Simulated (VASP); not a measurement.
Level of theory: PBE GGA, VASP's PBE PAW potentials (set 64) (plane waves; VASP 6.6.1).

VASP input:

INCAR:
```
SYSTEM  =  CuAu
PREC  =  Accurate; ENCUT  =  520; LREAL  =  .False.
LASPH  =  .True.
EDIFF  =  1E-6; NELM  =  100; ALGO  =  Normal
LMAXMIX  =  6
ISMEAR  =  1; SIGMA  =  0.1
GGA  =  PE
IBRION  =  2; NSW  =  60; ISIF  =  3
EDIFFG  =  -0.01
LWAVE  =  .False.; LCHARG  =  .False.
```

File KPOINTS:
```
Regular mesh
0
gamma
  11 11 9
0 0 0
```

File POSCAR:
```
CuAu
1
    2.8821469078     0.0000000000     0.0000000000
    0.0000000000     2.8821469078     0.0000000000
    0.0000000000     0.0000000000     3.6122135908
Cu Au
1 1
Direct
  0.0000000000   0.0000000000   0.0000000000
  0.5000000000   0.5000000000   0.5000000000
```

POTCAR, in this order: Cu Au (PBE.64 set). Program: vasp_std.

Output of the run:

**OUTCAR**
```
 ion  position               nearest neighbor table
   1  0.000  0.000  0.000-   2 2.72   2 2.72   2 2.72   2 2.72   2 2.72   2 2.72   2 2.72   2 2.72
  LATTYP: Found a simple tetragonal cell.
 ALAT       =     2.8821469078
 C/A-ratio  =     1.2533065476
 Subroutine PRICEL returns:
 Original cell was already a primitive cell.
 Subroutine GETGRP returns: Found 16 space group operations
The static configuration has the point symmetry D_4h.
The dynamic configuration has the point symmetry D_4h.
 Subroutine INISYM returns: Found 16 space group operations
 Subroutine IBZKPT returns following result:
 Found    105 irreducible k-points:

 Following reciprocal coordinates:
            Coordinates               Weight
  0.000000  0.000000  0.000000      1.000000
  0.090909  0.000000  0.000000      4.000000
  0.181818  0.000000  0.000000      4.000000
  0.272727  0.000000  0.000000      4.000000
  0.363636  0.000000  0.000000      4.000000
  0.454545  0.000000  0.000000      4.000000
  0.090909  0.090909  0.000000      4.000000
  0.181818  0.090909  0.000000      8.000000
  0.272727  0.090909  0.000000      8.000000
...
```

**OSZICAR**
```
...
DAV:   4    -0.706201139233E+01    0.24876E-03   -0.55202E-04  4800   0.734E-01    0.248E-02
DAV:   5    -0.706201054460E+01    0.84773E-06   -0.25827E-05  4787   0.677E-02    0.120E-02
DAV:   6    -0.706201050328E+01    0.41318E-07   -0.14774E-06  2464   0.278E-02
   2 F= -.70620105E+01 E0= -.70620668E+01  d E =-.566048E-03
       N       E                     dE             d eps       ncg     rms          rms(c)
DAV:   1    -0.707735889771E+01   -0.15348E-01   -0.65885E-01  3458   0.869E+00    0.799E-01
DAV:   2    -0.706913648748E+01    0.82224E-02   -0.31819E-02  4023   0.552E+00    0.503E-01
DAV:   3    -0.706619282283E+01    0.29437E-02   -0.22101E-02  3632   0.542E+00    0.389E-01
DAV:   4    -0.706385188951E+01    0.23409E-02   -0.51303E-03  4806   0.218E+00    0.738E-02
DAV:   5    -0.706384193964E+01    0.99499E-05   -0.23710E-04  4794   0.205E-01    0.357E-02
DAV:   6    -0.706384133157E+01    0.60807E-06   -0.15793E-05  4643   0.794E-02    0.661E-03
DAV:   7    -0.706384100626E+01    0.32531E-06   -0.20048E-06  2233   0.486E-02
   3 F= -.70638410E+01 E0= -.70639332E+01  d E =-.239655E-02
       N       E                     dE             d eps       ncg     rms          rms(c)
DAV:   1    -0.712157045859E+01   -0.57729E-01   -0.26331E+00  3465   0.175E+01    0.164E+00
DAV:   2    -0.708813461196E+01    0.33436E-01   -0.14898E-01  4005   0.119E+01    0.104E+00
DAV:   3    -0.707469222256E+01    0.13442E-01   -0.92863E-02  3626   0.114E+01    0.773E-01
DAV:   4    -0.706521756467E+01    0.94747E-02   -0.19893E-02  4865   0.412E+00    0.149E-01
DAV:   5    -0.706515490055E+01    0.62664E-04   -0.96048E-04  4725   0.457E-01    0.684E-02
DAV:   6    -0.706515269243E+01    0.22081E-05   -0.61229E-05  4662   0.158E-01    0.130E-02
DAV:   7    -0.706515143980E+01    0.12526E-05   -0.88982E-06  3874   0.963E-02    0.304E-03
DAV:   8    -0.706515132932E+01    0.11048E-06   -0.46439E-07  1855   0.124E-02
   4 F= -.70651513E+01 E0= -.70651827E+01  d E =-.370687E-02
       N       E                     dE             d eps       ncg     rms          rms(c)
DAV:   1    -0.706680830997E+01   -0.16569E-02   -0.72409E-02  3486   0.299E+00    0.273E-01
DAV:   2    -0.706586822337E+01    0.94009E-03   -0.44801E-03  3895   0.216E+00    0.175E-01
DAV:   3    -0.706549343562E+01    0.37479E-03   -0.27756E-03  3587   0.185E+00    0.130E-01
DAV:   4    -0.706522419058E+01    0.26925E-03   -0.53844E-04  4855   0.705E-01    0.263E-02
DAV:   5    -0.706522142371E+01    0.27669E-05   -0.29037E-05  4766   0.810E-02    0.115E-02
DAV:   6    -0.706522133279E+01    0.90914E-07   -0.15536E-06  2604   0.286E-02
   5 F= -.70652213E+01 E0= -.70652798E+01  d E =-.377688E-02
       N       E                     dE             d eps       ncg     rms          rms(c)
DAV:   1    -0.706559851462E+01   -0.37709E-03   -0.92001E-03  3521   0.105E+00    0.105E-01
DAV:   2    -0.706543315430E+01    0.16536E-03   -0.55633E-04  3991   0.594E-01    0.535E-02
DAV:   3    -0.706539953505E+01    0.33619E-04   -0.34966E-04  3920   0.647E-01    0.517E-02
DAV:   4    -0.706536779580E+01    0.31739E-04   -0.82714E-05  3816   0.318E-01    0.158E-02
DAV:   5    -0.706536392164E+01    0.38742E-05   -0.95114E-06  4753   0.491E-02    0.367E-03
DAV:   6    -0.706536400625E+01   -0.84609E-07   -0.47097E-07  1631   0.201E-02
   6 F= -.70653640E+01 E0= -.70654217E+01  d E =-.142673E-03
       N       E                     dE             d eps       ncg     rms          rms(c)
DAV:   1    -0.706780854431E+01   -0.24446E-02   -0.82903E-02  3528   0.316E+00    0.312E-01
DAV:   2    -0.706631878116E+01    0.14898E-02   -0.48704E-03  4027   0.175E+00    0.159E-01
DAV:   3    -0.706601802413E+01    0.30076E-03   -0.30829E-03  3926   0.191E+00    0.154E-01
DAV:   4    -0.706573851969E+01    0.27950E-03   -0.73349E-04  3789   0.952E-01    0.469E-02
DAV:   5    -0.706570623859E+01    0.32281E-04   -0.85611E-05  4818   0.146E-01    0.111E-02
DAV:   6    -0.706570679825E+01   -0.55966E-06   -0.61080E-06  3878   0.639E-02
   7 F= -.70657068E+01 E0= -.70657520E+01  d E =-.485465E-03
       N       E                     dE             d eps       ncg     rms          rms(c)
DAV:   1    -0.707426085833E+01   -0.85546E-02   -0.32932E-01  3507   0.629E+00    0.618E-01
DAV:   2    -0.706833334977E+01    0.59275E-02   -0.18304E-02  4044   0.333E+00    0.311E-01
DAV:   3    -0.706717417802E+01    0.11592E-02   -0.11637E-02  3925   0.369E+00    0.303E-01
DAV:   4    -0.706609814383E+01    0.10760E-02   -0.28737E-03  3795   0.190E+00    0.926E-02
DAV:   5    -0.706597634476E+01    0.12180E-03   -0.33436E-04  4789   0.285E-01    0.221E-02
DAV:   6    -0.706597824063E+01   -0.18959E-05   -0.25779E-05  4766   0.133E-01    0.140E-02
DAV:   7    -0.706597653823E+01    0.17024E-05   -0.50157E-06  2786   0.741E-02    0.303E-03
DAV:   8    -0.706597649764E+01    0.40590E-07   -0.11576E-06  2001   0.130E-02
   8 F= -.70659765E+01 E0= -.70659700E+01  d E =-.755165E-03
       N       E                     dE             d eps       ncg     rms          rms(c)
DAV:   1    -0.706622921373E+01   -0.25268E-03   -0.55675E-03  3686   0.109E+00    0.989E-02
DAV:   2    -0.706612909709E+01    0.10012E-03   -0.11057E-03  3445   0.107E+00    0.628E-02
DAV:   3    -0.706606688305E+01    0.62214E-04   -0.49335E-04  3510   0.786E-01    0.400E-02
DAV:   4    -0.706604854040E+01    0.18343E-04   -0.33568E-05  4867   0.174E-01    0.170E-02
DAV:   5    -0.706604523582E+01    0.33046E-05   -0.58168E-06  3921   0.595E-02    0.234E-03
DAV:   6    -0.706604527471E+01   -0.38885E-07   -0.68370E-07  1690   0.186E-02
   9 F= -.70660453E+01 E0= -.70660462E+01  d E =-.687771E-04
       N       E                     dE             d eps       ncg     rms          rms(c)
DAV:   1    -0.706780811659E+01   -0.17629E-02   -0.49928E-02  3656   0.326E+00    0.295E-01
DAV:   2    -0.706691617005E+01    0.89195E-03   -0.97902E-03  3439   0.318E+00    0.187E-01
DAV:   3    -0.706636487746E+01    0.55129E-03   -0.44200E-03  3496   0.233E+00    0.121E-01
DAV:   4    -0.706620122213E+01    0.16366E-03   -0.30242E-04  4852   0.526E-01    0.513E-02
DAV:   5    -0.706617390206E+01    0.27320E-04   -0.57335E-05  4850   0.180E-01    0.729E-03
DAV:   6    -0.706617395719E+01   -0.55134E-07   -0.50047E-06  3647   0.510E-02
  10 F= -.70661740E+01 E0= -.70662087E+01  d E =-.197460E-03
       N       E                     dE             d eps       ncg     rms          rms(c)
DAV:   1    -0.707257254381E+01   -0.63986E-02   -0.19953E-01  3656   0.652E+00    0.586E-01
DAV:   2    -0.706899398665E+01    0.35786E-02   -0.38458E-02  3446   0.633E+00    0.373E-01
DAV:   3    -0.706684169741E+01    0.21523E-02   -0.17782E-02  3468   0.459E+00    0.244E-01
DAV:   4    -0.706617512070E+01    0.66658E-03   -0.12375E-03  4785   0.108E+00    0.103E-01
DAV:   5    -0.706606603393E+01    0.10909E-03   -0.23881E-04  4836   0.363E-01    0.146E-02
DAV:   6    -0.706606635502E+01   -0.32108E-06   -0.23573E-05  4723   0.107E-01    0.131E-02
DAV:   7    -0.706606572940E+01    0.62561E-06   -0.16013E-06  1922   0.374E-02
  11 F= -.70660657E+01 E0= -.70661891E+01  d E =-.892318E-04
       N       E                     dE             d eps       ncg     rms          rms(c)
DAV:   1    -0.706900062436E+01   -0.29343E-02   -0.85907E-02  3661   0.425E+00    0.389E-01
DAV:   2    -0.706751945808E+01    0.14812E-02   -0.17438E-02  3433   0.419E+00    0.250E-01
DAV:   3    -0.706650826269E+01    0.10112E-02   -0.76465E-03  3489   0.316E+00    0.156E-01
DAV:   4    -0.706623682367E+01    0.27144E-03   -0.50943E-04  4892   0.655E-01    0.667E-02
DAV:   5    -0.706619326140E+01    0.43562E-04   -0.96307E-05  4836   0.233E-01    0.961E-03
DAV:   6    -0.706619312135E+01    0.14005E-06   -0.95136E-06  4652   0.662E-02
  12 F= -.70661931E+01 E0= -.70662587E+01  d E =-.216624E-03
```

OUTCAR:
```
------------------------ aborting loop because EDIFF is reached ----------------------------------------
  FORCE on cell =-STRESS in cart. coord.  units (eV):
  Direction    XX          YY          ZZ          XY          YZ          ZX
  --------------------------------------------------------------------------------------
  Total       -0.0137019     -0.0137019     -0.0074619      0.0000000      0.0000000      0.0000000
  in kB       -0.7312569     -0.7312569     -0.3982336      0.0000000      0.0000000      0.0000000
  external PRESSURE =      -0.6202491 kB  Pullay stress =       0.0000000 kB
  volume of cell :       30.02
      direct lattice vectors                 reciprocal lattice vectors
     2.838858404 -0.000000000 -0.000000000     0.352254272 -0.000000000 -0.000000000
    -0.000000000  2.838858404 -0.000000000    -0.000000000  0.352254272 -0.000000000
     0.000000000  0.000000000  3.725075570     0.000000000  0.000000000  0.268450930
 POSITION                                       TOTAL-FORCE (eV/Angst)
 -----------------------------------------------------------------------------------
      0.00000      0.00000     -0.00000         0.000000     -0.000000      0.000000
      1.41943      1.41943      1.86254        -0.000000      0.000000      0.000000
 -----------------------------------------------------------------------------------
    total drift:                                0.000000      0.000000     -0.000000
  FREE ENERGIE OF THE ION-ELECTRON SYSTEM (eV)
  ---------------------------------------------------
  free  energy   TOTEN  =        -7.0661931213 eV

  energy  without entropy=       -7.0663898271  energy(sigma->0) =       -7.06625869

 reached required accuracy - stopping structural energy minimisation
```
(Selected blocks of OUTCAR.)

### CONTCAR
```
CuAu
   1.00000000000000
     2.8388584037837772   -0.0000000000000000   -0.0000000000000001
    -0.0000000000000000    2.8388584037837772   -0.0000000000000001
     0.0000000000000001    0.0000000000000002    3.7250755699444555
  Cu              Au
     1     1
Direct
     0.0000000000000000    0.0000000000000000    0.0000000000000000
     0.5000000000000000    0.5000000000000000    0.5000000000000000
```

The compound is CuAu in the L1_0 structure. This run relaxes it. Symmetry was kept, so distortions that lower it aren't found. The start is the result of an earlier pass.
